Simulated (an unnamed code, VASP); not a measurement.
## Be2Ge in two plane-wave programs

One calculation is typed for both programs; each brings its own data sets. How far apart do they land? The cell is generated by rule, not measured, and may not be a known phase. The cell is taken from a series of runs on this material, whose earlier steps may have relaxed, scaled, displaced or heated it; both programs get it as it stands.

Main program and level: unnamed code; plane waves, with VASP 6.6.1 beside it; PBEsol.

The structure was built from a prototype and need not be the compound's stable phase.

## 1. Set-up

It takes space group P2_1/m (No. 11, monoclinic). Conventional cell: a = 3.770 Å, b = 5.332 Å, c = 3.770 Å, α = 90.00°, β = 90.00°, γ = 90.00°. Nearest to Ge lie 8 Be at 2.30 to 2.33 Å. Be has 4 Ge at 2.30 to 2.33 Å and 1 Be at 2.40 Å nearest. Farther neighbours are not listed.

Structure file:

```
Ge Be
1.0
     0.00000   -2.66580   -2.66580
     0.00000    2.66580   -2.66580
     5.33160    0.00000    0.00000
Ge Be
2 4
Direct
  0.52956 0.48355 0.50000
  0.97044 0.01645 0.00000
  0.03245 0.51806 0.75000
  0.46755 0.98194 0.25000
  0.03245 0.51806 0.25000
  0.46755 0.98194 0.75000
```

## 2. VASP: relaxation of cell and atoms, PBEsol

The relaxed volume is the usual yardstick between codes: in a stiff, nearly cubic crystal its relative difference is about their pressure difference at one cell divided by the bulk modulus.

Lines of VASP's logs that name or quote its potential files are left out.

Input file INCAR:

```
SYSTEM = Be2Ge
PREC = Accurate
ENCUT = 600
EDIFF = 1E-07
NELM = 120
ISMEAR = 1
SIGMA = 0.15
LREAL = .FALSE.
ALGO = Normal
GGA = PS
NBANDS = 24
LORBIT = 11
LWAVE = .FALSE.
LCHARG = .FALSE.
ISIF = 3
IBRION = 2
NSW = 80
EDIFFG = -0.005
LASPH = .TRUE.
GGA_COMPAT = .FALSE.
NELMIN = 4
KPAR = 2
```

Input file POSCAR:

```
Be2Ge
1.0
    0.0000000000     -2.6658020000     -2.6658020000
    0.0000000000      2.6658020000     -2.6658020000
    5.3316040000      0.0000000000      0.0000000000
Ge Be
2 4
Direct
    0.5295558335      0.4835464149      0.5000000000
    0.9704443541      0.0164537726      0.0000000000
    0.0324462395      0.5180629506      0.7500000000
    0.4675539481      0.9819372368      0.2500000000
    0.0324462395      0.5180629506      0.2500000000
    0.4675539481      0.9819372368      0.7500000000
```

Input file KPOINTS:

```
Automatic mesh
0
Gamma
8 8 6
0 0 0
```

The projector-augmented-wave data sets are Ge_d and Be (PBE family, release 64).

Started as:

```sh
$ mpirun -np 2 vasp_std
```

Numbers of over 12 decimals in the logs are rounded to 6 here.

Log:

```text
[banner, memory and clock lines left out]
running    2 mpi-ranks, on    1 nodes
 distrk:  each k-point on    1 cores,    2 groups
 distr:  one band on    1 cores,    1 groups

 POSCAR found type information on POSCAR GeBe
 POSCAR found :  2 types and       6 ions
|                                                                             |
|               ----> ADVICE to this user running VASP <----                  |
|                                                                             |
|     You enforced a specific xc type in the INCAR file but a different       |
|     [... a line on the potential file left out ...]
|     I HOPE YOU KNOW WHAT YOU ARE DOING!                                     |
|                                                                             |

 LDA part: xc-table for (Slater+PW92), standard interpolation
 POSCAR, INCAR and KPOINTS ok, starting setup
 FFT: planning ... GRIDC
 FFT: planning ... GRID_SOFT
 FFT: planning ... GRID
 WAVECAR not read
 entering main loop
       N       E                     dE             d eps       ncg     rms          rms(c)
DAV:   1     0.257951407188E+03    0.25795E+03   -0.19082E+04  7544   0.363E+03
DAV:   2     0.176370810277E+02   -0.24031E+03   -0.23371E+03  6568   0.738E+02
DAV:   3    -0.233784477245E+02   -0.41016E+02   -0.40636E+02  8352   0.170E+02
DAV:   4    -0.248513007316E+02   -0.14729E+01   -0.14723E+01  7824   0.375E+01
DAV:   5    -0.248793429642E+02   -0.28042E-01   -0.28041E-01  8352   0.603E+00    0.456E+00
DAV:   6    -0.246660299014E+02    0.21331E+00   -0.90613E-02  8496   0.384E+00    0.256E+00
DAV:   7    -0.245683569197E+02    0.97673E-01   -0.11767E-01  8024   0.337E+00    0.273E-01
DAV:   8    -0.245681123028E+02    0.24462E-03   -0.10923E-02  8064   0.143E+00    0.102E-01
DAV:   9    -0.245681350455E+02   -0.22743E-04   -0.66937E-04  8176   0.292E-01    0.345E-02
DAV:  10    -0.245681488081E+02   -0.13763E-04   -0.41785E-05  8120   0.845E-02    0.937E-03
DAV:  11    -0.245681503831E+02   -0.15750E-05   -0.53045E-06  8272   0.164E-02    0.200E-03
DAV:  12    -0.245681504489E+02   -0.65743E-07   -0.12599E-06  8024   0.160E-02    0.854E-04
DAV:  13    -0.245681505244E+02   -0.75551E-07   -0.92702E-08  5520   0.365E-03
   1 F= -.24568151E+02 E0= -.24568465E+02  d E =-.245682E+02
[... from here on, the cycles between the ionic steps are left out ...]
   2 F= -.24576075E+02 E0= -.24576273E+02  d E =-.792488E-02
   3 F= -.24580619E+02 E0= -.24580692E+02  d E =-.124688E-01
  45 F= -.24599032E+02 E0= -.24599216E+02  d E =-.483965E-03
  46 F= -.24599355E+02 E0= -.24599584E+02  d E =-.807226E-03
  47 F= -.24599739E+02 E0= -.24599982E+02  d E =-.384009E-03
  48 F= -.24600377E+02 E0= -.24600649E+02  d E =-.102208E-02
  49 F= -.24600410E+02 E0= -.24600685E+02  d E =-.105460E-02
  50 F= -.24600916E+02 E0= -.24601175E+02  d E =-.505961E-03
  51 F= -.24601184E+02 E0= -.24601418E+02  d E =-.774249E-03
  52 F= -.24601401E+02 E0= -.24601620E+02  d E =-.217306E-03
  53 F= -.24601422E+02 E0= -.24601644E+02  d E =-.237890E-03
  54 F= -.24601421E+02 E0= -.24601642E+02  d E =-.237084E-03
  55 F= -.24601422E+02 E0= -.24601643E+02  d E =-.237667E-03
 curvature:  -0.93 expect dE=-0.383E-04 dE for cont linesearch -0.346E-07
 trial: gam= 0.11544 g(F)=  0.441E-05 g(S)=  0.366E-04 ort =-0.608E-05 (trialstep = 0.176E+01)
 search vector abs. value=  0.529E-04
 bond charge predicted
       N       E                     dE             d eps       ncg     rms          rms(c)
DAV:   1    -0.246017380280E+02   -0.31653E-03   -0.74161E-03  9832   0.945E-01    0.104E-01
DAV:   2    -0.246015360456E+02    0.20198E-03   -0.36877E-04  7968   0.314E-01    0.594E-02
DAV:   3    -0.246014535005E+02    0.82545E-04   -0.14394E-04  9984   0.192E-01    0.115E-02
DAV:   4    -0.246014529932E+02    0.50731E-06   -0.30361E-05  7928   0.714E-02    0.481E-03
DAV:   5    -0.246014531387E+02   -0.14557E-06   -0.99235E-07  9184   0.973E-03    0.206E-03
DAV:   6    -0.246014532148E+02   -0.76027E-07   -0.95466E-08  4896   0.394E-03
  56 F= -.24601453E+02 E0= -.24601673E+02  d E =-.316736E-04
 trial-energy change:   -0.000032  1 .order   -0.000029   -0.000071    0.000013
 step:   1.5251(harm=  1.4858)  dis= 0.00045  next Energy=   -24.601454 (dE=-0.325E-04)
 reached required accuracy - stopping structural energy minimisation
```

OUTCAR, selected parts (step 2):

```text
ion  position               nearest neighbor table
   1  0.530  0.484  0.500-   3 2.30   5 2.30   4 2.32   6 2.32   3 2.32   5 2.32   4 2.33   6 2.33

  LATTYP: Found a simple tetragonal cell.
 ALAT       =     3.7700133430
 C/A-ratio  =     1.4142135624

 Subroutine GETGRP returns: Found  4 space group operations
 (whereof  2 operations were pure point group operations)

The static configuration has the point symmetry C_1h.
 The point group associated with its full space group is C_2h.

 Found    136 irreducible k-points:

   k-points           NKPTS =    136   k-points in BZ     NKDIM =    136   number of bands    NBANDS=     24

   dimension x,y,z NGX =    30 NGY =   30 NGZ =   48
   dimension x,y,z NGXF=    60 NGYF=   60 NGZF=   96

   ENCUT  =  600.0 eV  44.10 Ry    6.64 a.u.   7.53  7.53 10.65*2*pi/ulx,y,z

   NELECT =      36.0000    total number of electrons

 k-points in reciprocal lattice and weights: Automatic mesh
   0.00000000  0.00000000  0.00000000       0.003
   0.12500000  0.00000000  0.00000000       0.005
   0.00000000  0.12500000  0.00000000       0.005
   0.25000000  0.00000000  0.00000000       0.005
   0.00000000  0.25000000  0.00000000       0.005
   0.37500000  0.00000000  0.00000000       0.005
   0.00000000  0.37500000  0.00000000       0.005
   0.50000000  0.00000000  0.00000000       0.003
   0.00000000  0.50000000  0.00000000       0.003
[...]
-0.37500000  0.50000000  0.50000000       0.005
   0.50000000  0.50000000  0.50000000       0.003

 average (electrostatic) potential at core
       1 -72.4924       2 -72.4924       3 -34.3839       4 -34.3839       5 -34.3839
       6 -34.3839

 E-fermi :   6.3674

 k-point     1 :       0.0000    0.0000    0.0000
  band No.  band energies     occupation
    ...
     13       0.3080      2.00000
     14       2.1695      2.00000
     15       2.3769      2.00000
     16       4.9514      2.00000
     17       6.3695      0.97626
     18       7.2707     -0.00000
     19       7.4212     -0.00000
     20       7.4692     -0.00000
     21       7.5984     -0.00000
     22       7.6119     -0.00000
    ...

 k-point     2 :       0.1250    0.0000    0.0000
  band No.  band energies     occupation
    ...
     13       0.4212      2.00000
     14       1.4020      2.00000
     15       2.5173      2.00000
     16       4.9957      2.00000
     17       5.9304      2.00030
     18       6.5977     -0.05208
     19       6.7687     -0.00102
     20       7.2317     -0.00000
     21       7.7188     -0.00000
     22       8.7177     -0.00000
    ...

 k-point     3 :       0.0000    0.1250    0.0000
  band No.  band energies     occupation
    ...
     14       1.6351      2.00000
     15       2.3016      2.00000
     16       4.9770      2.00000
     17       5.6732      2.00000
     18       6.0194      2.00499
     19       7.1978     -0.00000
     20       7.7375     -0.00000
     21       8.1446     -0.00000
     22       8.2103     -0.00000
     23       8.9541     -0.00000
    ...

  Total        0.0127183     -0.0012176      0.0123829      0.0000000     -0.0054462      0.0000000
  in kB        0.2713380     -0.0259765      0.2641840      0.0000000     -0.1161916      0.0000000
  external PRESSURE =       0.1698485 kB  Pullay stress =       0.0000000 kB

  energy-cutoff  :      600.00
  volume of cell :       75.10
      direct lattice vectors                 reciprocal lattice vectors
     0.000000000 -2.753350546 -2.752607417     0.000000000 -0.181601740 -0.181641141
     0.000000000  2.669775311 -2.669196196     0.000000000  0.187276715 -0.187327275
     5.109365435  0.000000000  0.000000000     0.195719021  0.000000000  0.000000000

 POSITION                                       TOTAL-FORCE (eV/Angst)
 -----------------------------------------------------------------------------------
      2.55468     -0.19506     -2.86461         0.000000      0.002405     -0.001174
      0.00000      0.06970     -5.26810         0.000000     -0.002405      0.001174
      3.82858      1.16645     -1.50223        -0.000112      0.000865     -0.001896
      1.27390     -1.20824     -1.20867        -0.000112     -0.000865      0.001896
      1.28078      1.16645     -1.50223         0.000112      0.000865     -0.001896
      3.83546     -1.20824     -1.20867         0.000112     -0.000865      0.001896
 -----------------------------------------------------------------------------------
    total drift:                                0.000000     -0.000000      0.000000

  FREE ENERGIE OF THE ION-ELECTRON SYSTEM (eV)
  ---------------------------------------------------
  free  energy   TOTEN  =       -24.6014532148 eV

  energy  without entropy=      -24.6021129537  energy(sigma->0) =      -24.60167313

 reached required accuracy - stopping structural energy minimisation

 total charge
# of ion       s       p       d       tot
------------------------------------------
    1        1.089   1.515  10.015  12.619
    2        1.089   1.515  10.015  12.619
    3        0.378   0.612   0.000   0.989
    4        0.378   0.612   0.000   0.989
    5        0.378   0.612   0.000   0.989
    6        0.378   0.612   0.000   0.989
--------------------------------------------------
tot          3.689   5.478  20.029  29.196

[... 3 further parts left out ...]
```

CONTCAR:

```
Be2Ge
   1.00000000000000
     0.0000000000000000   -2.7533505456898970   -2.7526074168222268
     0.0000000000000000    2.6697753107353486   -2.6691961955413768
     5.1093654351656914    0.0000000000000000    0.0000000000000000
  Ge              Be
     2     4
Direct
     0.5557536580621376    0.5000893698941951    0.5000000000000000
     0.9442465295378637    0.9999108176058046    0.0000000000000000
     0.0610379293374936    0.4998571711550465    0.7493265469811513
     0.4389622582625004    0.0001430162449513    0.2493265469811517
     0.0610379293374936    0.4998571711550465    0.2506734530188483
     0.4389622582625004    0.0001430162449513    0.7506734530188487
```

[end of part 1 of 2]

[Lines on the potential files, build, host, timing and source positions are cut from VASP's logs without a mark.]

[Logs are printed without paths, hosts, clocks, repeated set-up lines and the standing remarks that a program may print on its own settings, such as how far it seeks lower states.]

[Hosts, paths, dates, database ids (printed as entryN), source tags and the programs' standing remarks are cut or masked in the printed files.]

[VASP runs that did not converge can be left out without a line of their own.]
